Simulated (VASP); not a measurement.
OSZICAR of a VASP run on Tb (hcp):

**OSZICAR**
```
       N       E                     dE             d eps       ncg     rms          rms(c)
DAV:   1     0.628985232209E+02    0.62899E+02   -0.91255E+03  1664   0.128E+03
DAV:   2     0.119519463646E+02   -0.50947E+02   -0.49780E+02  1764   0.265E+02
DAV:   3     0.984154711070E+01   -0.21104E+01   -0.19738E+01  2226   0.331E+01
DAV:   4     0.979660890794E+01   -0.44938E-01   -0.44703E-01  1965   0.466E+00
DAV:   5     0.979562259104E+01   -0.98632E-03   -0.98605E-03  2253   0.587E-01    0.323E+01
DAV:   6     0.151691848963E+02    0.53736E+01   -0.53236E+00  1664   0.262E+01    0.140E+01
DAV:   7     0.174053845951E+02    0.22362E+01   -0.17511E+00  1844   0.128E+01    0.858E-01
DAV:   8     0.170166642276E+02   -0.38872E+00   -0.31159E-01  1679   0.588E+00    0.220E+00
DAV:   9     0.171528105817E+02    0.13615E+00   -0.21008E-01  1664   0.456E+00    0.211E+00
DAV:  10     0.169897473891E+02   -0.16306E+00   -0.65125E-02  1714   0.286E+00    0.892E-01
DAV:  11     0.169835382771E+02   -0.62091E-02   -0.36518E-02  1664   0.223E+00    0.380E-01
DAV:  12     0.169851340135E+02    0.15957E-02   -0.64598E-03  1804   0.879E-01    0.127E-01
DAV:  13     0.169796875576E+02   -0.54465E-02   -0.51997E-03  1674   0.768E-01    0.109E-01
DAV:  14     0.169764596678E+02   -0.32279E-02   -0.98850E-03  1664   0.113E+00    0.628E-02
DAV:  15     0.169764131452E+02   -0.46523E-04   -0.47746E-04  1849   0.233E-01    0.887E-02
DAV:  16     0.169763983365E+02   -0.14809E-04   -0.14890E-04  1714   0.149E-01    0.723E-02
DAV:  17     0.169764342875E+02    0.35951E-04   -0.16165E-04  1699   0.139E-01    0.371E-02
DAV:  18     0.169763779489E+02   -0.56339E-04   -0.15723E-04  1679   0.144E-01    0.113E-02
DAV:  19     0.169763554492E+02   -0.22500E-04   -0.36865E-05  1734   0.848E-02    0.622E-03
DAV:  20     0.169763554395E+02   -0.97207E-08   -0.21030E-06  1939   0.168E-02
   1 F= 0.16976355E+02 E0= 0.16976379E+02  d E =0.169764E+02
```

Problem. Which electronic solver shows in the log?

Solution. It is blocked Davidson (ALGO = Normal, or the opening steps of other solvers). The INCAR had ALGO = Normal.

Problem. Can the final energy be trusted as converged?

Solution. Self-consistency was reached. It stopped with EDIFF = 1E-6, NELM = 100, NSW = 60 and EDIFFG = -0.01 after 1 ionic step (MS2 meta-GGA, plane waves, VASP's PBE PAW potentials (set 64)). The 4f electrons are frozen in the core of the lanthanide potential, so 4f levels and their magnetism are missing. The run was not spin-polarised.

The compound is Tb in the hcp structure. It was relaxed first. The start is the result of an earlier pass.
